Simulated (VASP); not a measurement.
Here is the system:

```yaml
crystal:
  lattice:
    - [2.23850, -3.89657, 0.00000]
    - [2.23850, 3.89657, 0.00000]
    - [0.00000, 0.00000, 5.05407]
  atoms:
    - { symbol: Se, position: [0.00023, 0.22093, 0.66647] }
    - { symbol: Se, position: [0.77885, 0.77885, 0.00000] }
    - { symbol: Se, position: [0.22093, 0.00023, 0.33353] }
```

Level of theory: PBE GGA, VASP's PBE PAW potentials (set 64) (plane waves; VASP). Settings: 480 eV cut-off, 6×6×4 Γ-centred mesh, Gaussian smearing of 0.050 eV, potentials Se.

Without a dispersion term in the relaxation, distances and binding between the weakly bound layers, chains or molecules are unreliable, and so is what depends on them.

Task: What does the run give for the energy per atom (σ→0)?

Result: 
```yaml
energy per atom (σ→0): -3.503 eV/atom
```

The compound is Se in the trig structure. This cell was strained or had an atom moved on purpose. Symmetry was kept, so distortions that lower it aren't found.
